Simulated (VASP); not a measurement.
VASP runs on Mo (bcc) share one base input (PBE GGA, plane waves, VASP's PBE PAW potentials (set 64)) and change the settings named in each case.

KPOINTS:
```
K-points
0
gamma
  15 15 15
```

INCAR:
```
ALGO = Normal
EDIFF = 1E-6
ENCUT = 400
GGA = PE
ISIF = 2
ISMEAR = 1
LASPH = .TRUE.
LCHARG = .FALSE.
LMAXMIX = 4
LREAL = .FALSE.
LWAVE = .FALSE.
NELM = 100
PREC = Accurate
SIGMA = 0.1
SYSTEM = Mo
```

**POSCAR**
```
Mo
2.698950
 -0.5755916190   0.5889527409   0.5672995054
  0.5755916190  -0.5889527409   0.5672995054
  0.5755916190   0.5889527409  -0.5672995054
Mo
1
Cart
  0.0000000000   0.0000000000   0.0000000000
```

POTCAR, in this order: Mo_sv (PBE.64 set). Program: vasp_std.

```
change       E(σ→0) (eV/atom)  pressure (GPa)  plane waves
-----------  ----------------  --------------  -----------
base run             -10.8918           12.29          289
ENCUT = 250          -10.8834            7.90          144
ENCUT = 300          -10.8929           12.80          188
ENCUT = 350          -10.8891           11.66          237
ENCUT = 450          -10.8935           13.10          342
ENCUT = 500          -10.8938           13.31          402
ENCUT = 550          -10.8937           13.22          456
ENCUT = 750          -10.8942           13.32          723
```

Left out are runs that ran out of time, are held back, or changed the cell or the kind of run, fixed moments of cells without a moment, rows past the twelfth, gaps on odd meshes, pressures of charged cells and columns that move by less than the noise.

The compound is Mo in the bcc structure. The cell was not relaxed at this level, it is distorted from the ideal structure.
